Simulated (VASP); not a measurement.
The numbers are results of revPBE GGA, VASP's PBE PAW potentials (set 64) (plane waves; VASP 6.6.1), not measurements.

VASP ran on this input.

File KPOINTS:
```
kpoints
0
G
8 8 8
0 0 0
```

File POSCAR:
```
Cu3Au
1
    3.8873459253     0.0000000000     0.0000000000
    0.0000000000     3.8873459253     0.0000000000
    0.0000000000     0.0000000000     3.8873459253
Cu Au
3 1
Direct
  0.0000000000   0.5000000000   0.5000000000
  0.5000000000   0.0000000000   0.5000000000
  0.5000000000   0.5000000000   0.0000000000
  0.0000000000   0.0000000000   0.0000000000
```

INCAR:
```
ALGO=Normal
EDIFF=1E-7
ENCUT=520
GGA=RE
ISIF=2
ISMEAR=1
LASPH=T
LCHARG=F
LMAXMIX=6
LREAL=F
LWAVE=F
NELM=100
PREC=Accurate
SIGMA=0.1
SYSTEM=Cu3Au
```

POTCAR, in this order: Cu Au (PBE.64 set). Program: vasp_std.

Unless said otherwise, spin-orbit coupling is left out, though it shifts the bands of the heavy elements here.

Estimate the energy per atom (σ→0), pressure, band gap (on the k-mesh).

```json
{
 "energy per atom (σ→0)": "-3.229 eV/atom",
 "band gap (on the k-mesh)": "none (metal, semimetal or under 0.01 eV)",
 "pressure": "-6.08 GPa"
}
```

OSZICAR:
```
...
DAV:   9    -0.129571766385E+02   -0.19936E-01   -0.38312E-01  2808   0.149E+01    0.217E+00
DAV:  10    -0.129136525337E+02    0.43524E-01   -0.21136E-01  2978   0.129E+01    0.184E-01
DAV:  11    -0.129149294610E+02   -0.12769E-02   -0.20184E-02  2588   0.169E+00    0.253E-01
DAV:  12    -0.129147396235E+02    0.18984E-03   -0.44016E-04  2844   0.289E-01    0.101E-01
DAV:  13    -0.129146796468E+02    0.59977E-04   -0.26052E-04  2640   0.160E-01    0.238E-02
DAV:  14    -0.129146794020E+02    0.24477E-06   -0.19376E-05  2218   0.453E-02    0.147E-02
DAV:  15    -0.129146793754E+02    0.26591E-07   -0.95596E-07  2628   0.169E-02
   1 F= -.12914679E+02 E0= -.12914889E+02  d E =0.630110E-03
```

The compound is Cu3Au in the L1_2 structure. This cell is one point of a volume scan, at 1.06 of the reference volume.
